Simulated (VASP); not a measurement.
VASP runs on YSi₂ (space group C2/c) share one base input (PBEsol GGA, plane waves, VASP's PBE PAW potentials (set 64)) and change the settings named in each case.

**INCAR**
```
# general
SYSTEM =YSi2
PREC   =Accurate
ENCUT  =300   # plane-wave cut-off (eV)
LREAL  =.FALSE.   # projection in real space or not
LASPH  =.TRUE.   # aspherical one-centre terms

# electronic loop
EDIFF  =1E-6
NELM   =100
ALGO   =Normal
LMAXMIX=4

# smearing
ISMEAR =0   # Gaussian
SIGMA  =0.136   # width (eV)

# functional
GGA    =PS   # PBEsol

# ions
ISIF   =2   # forces and stress, cell fixed

# output
LWAVE  =.FALSE.
LCHARG =.FALSE.
```

File KPOINTS:
```
K-points
0
G
  7 7 4
0 0 0
```

POSCAR:
```
YSi2
7.2819870
  0.3837694300  -0.3836047771   0.0000000000
  0.3837694300   0.3836047771   0.0000000000
 -0.3695977485   0.0000000000   1.0000000000
Y Si
2 4
Cart
  0.1065711186  -0.0963154874   0.7500000000
  0.2913699928   0.0963154874   0.2500000000
  0.1039544818   0.2870974873   0.5851300000
  0.2939866296  -0.2870974873   0.4148700000
  0.1091877554   0.2870974873   0.9148700000
  0.2887533560  -0.2870974873   0.0851300000
```

POTCAR, in this order: Y_sv Si (PBE.64 set). Program: vasp_std.

| change | E(σ→0) (eV/atom) | pressure (GPa) | largest force (eV/Å) | −TS (eV) |
|---|---|---|---|---|
| base run | -6.7297 | -1.22 | 0.128 | -0.0256 |
| GGA removed, POTCAR Y_sv Si (LDA.64 set) | -6.9164 | -3.39 | 0.118 | -0.0256 |
| GGA_COMPAT = .FALSE., LNONCOLLINEAR = .TRUE., LSORBIT = .TRUE., MAGMOM = 0.0 0.0 0.0 0.0 0.0 0.0 0.0 0.0 0.0 0.0 0.0 0.0 0.0 0.0 0.0 0.0 0.0 0.0, program vasp_ncl | -6.7460 | -1.22 | 0.128 | -0.0256 |
| KPOINTS 1×1×1 Γ-centred mesh | -5.2346 | 7.48 | 3.211 | -0.0047 |
 Energies of different potentials or functionals have different zeros.  At 300 eV the pressure can carry a Pulay error.

Left out are runs that ran out of time, are held back, or changed the cell or the kind of run, fixed moments of cells without a moment, rows past the twelfth, gaps on odd meshes, pressures of charged cells and columns that move by less than the noise.

The structure comes from a computed database's YSi2 entry; how it stands against other phases isn't given here. The cell was not relaxed at this level, forces remain on its atoms, its lattice was scaled by up to 2.5 %.
